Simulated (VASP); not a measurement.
Input:

```
CELL_PARAMETERS angstrom
      4.97944     2.87488    22.19588
     -4.97944     2.87488    22.19588
      0.00000    -5.74976    22.19588
ATOMIC_POSITIONS crystal
  Mo 0.22227 0.22227 0.22227
  Mo 0.22227 0.22227 0.55560
  Mo 0.22227 0.22227 0.88894
  Mo 0.22227 0.55560 0.22227
  Mo 0.22227 0.55560 0.55560
  Mo 0.22227 0.55560 0.88894
  Mo 0.22227 0.88894 0.22227
  Mo 0.22227 0.88894 0.55560
  Mo 0.22227 0.88894 0.88894
  Mo 0.55560 0.22227 0.22227
  Mo 0.55560 0.22227 0.55560
  Mo 0.55560 0.22227 0.88894
  Mo 0.55560 0.55560 0.22227
  Mo 0.55560 0.55560 0.55560
  Mo 0.55560 0.55560 0.88894
  Mo 0.55560 0.88894 0.22227
  Mo 0.55560 0.88894 0.55560
  Mo 0.55560 0.88894 0.88894
  Mo 0.88894 0.22227 0.22227
  Mo 0.88894 0.22227 0.55560
  Mo 0.88894 0.22227 0.88894
  Mo 0.88894 0.55560 0.22227
  Mo 0.88894 0.55560 0.55560
  Mo 0.88894 0.55560 0.88894
  Mo 0.88894 0.88894 0.22227
  Mo 0.88894 0.88894 0.55560
  Mo 0.88894 0.88894 0.88894
  Se 0.13604 0.13604 0.13604
  Se 0.08625 0.08625 0.08625
  Se 0.13604 0.13604 0.46937
  Se 0.08625 0.08625 0.41958
  Se 0.13604 0.13604 0.80271
  Se 0.08625 0.08625 0.75291
  Se 0.13604 0.46937 0.13604
  Se 0.08625 0.41958 0.08625
  Se 0.13604 0.46937 0.46937
  Se 0.08625 0.41958 0.41958
  Se 0.13604 0.46937 0.80271
  Se 0.08625 0.41958 0.75291
  Se 0.13604 0.80271 0.13604
  Se 0.08625 0.75291 0.08625
  Se 0.13604 0.80271 0.46937
  Se 0.08625 0.75291 0.41958
  Se 0.13604 0.80271 0.80271
  Se 0.08625 0.75291 0.75291
  Se 0.46937 0.13604 0.13604
  Se 0.41958 0.08625 0.08625
  Se 0.46937 0.13604 0.46937
  Se 0.41958 0.08625 0.41958
  Se 0.46937 0.13604 0.80271
  Se 0.41958 0.08625 0.75291
  Se 0.46937 0.46937 0.13604
  Se 0.41958 0.41958 0.08625
  Se 0.46937 0.46937 0.46937
  Se 0.41958 0.41958 0.41958
  Se 0.46937 0.46937 0.80271
  Se 0.41958 0.41958 0.75291
  Se 0.46937 0.80271 0.13604
  Se 0.41958 0.75291 0.08625
  Se 0.46937 0.80271 0.46937
  Se 0.41958 0.75291 0.41958
  Se 0.46937 0.80271 0.80271
  Se 0.41958 0.75291 0.75291
  Se 0.80271 0.13604 0.13604
  Se 0.75291 0.08625 0.08625
  Se 0.80271 0.13604 0.46937
  Se 0.75291 0.08625 0.41958
  Se 0.80271 0.13604 0.80271
  Se 0.75291 0.08625 0.75291
  Se 0.80271 0.46937 0.13604
  Se 0.75291 0.41958 0.08625
  Se 0.80271 0.46937 0.46937
  Se 0.75291 0.41958 0.41958
  Se 0.80271 0.46937 0.80271
  Se 0.75291 0.41958 0.75291
  Se 0.80271 0.80271 0.13604
  Se 0.75291 0.75291 0.08625
  Se 0.80271 0.80271 0.46937
  Se 0.75291 0.75291 0.41958
  Se 0.80271 0.80271 0.80271
  Se 0.75291 0.75291 0.75291
```

Method: PBE GGA, VASP's PBE PAW potentials (set 64) (plane waves; VASP). Settings: PREC = Normal, LREAL = Auto, 400 eV cut-off, 1×1×1 Γ-centred mesh, Gaussian smearing of 0.050 eV, potentials Mo Se.

The supercell is sampled at Γ alone, which is coarse: total energies, pressure and levels can be off, energies of defects by several tenths of an eV.

Problem. What does the run give for the energy per atom (σ→0)?

Solution. 
```yaml
energy per atom (σ→0): -6.682 eV/atom
```

Total energies compare only between runs with the same potentials, cut-off and functional.

The cell is a supercell, built from a database entry that may be metastable or hypothetical.
